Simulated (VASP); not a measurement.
A 63-atom supercell of Ge (diamond) holds Ge vacancy in charge state -1. It is relaxed twice, with the total moment held at 1 and at 3 μB. These are PBE GGA, VASP's PBE PAW potentials (set 64) (plane waves; VASP 6.6.1) values and carry that method's errors. Run with PREC = Normal, LREAL = Auto, ISYM = 0, NELECT = 253.0, EDIFF = 1E-5, 400 eV cut-off, 1×1×1 Γ-centred mesh, Gaussian smearing of 0.050 eV, potentials Ge.

The cell is charged, with a uniform compensating background. The supercell is sampled at Γ alone, which is coarse: total energies, pressure and levels can be off, energies of defects by several tenths of an eV.

Problem. Which spin state lies lower, and by how much?

Solution. The state with 1 μB lies lower, by 0.31 eV. In both states much of the moment is spread thinly over the host's atoms, as in band states: PBE leaves Ge almost no gap. The difference is thus one of this small cell, not a clean splitting of levels localized at the vacancy.

The cell is a supercell with a defect, built from Ge (diamond).
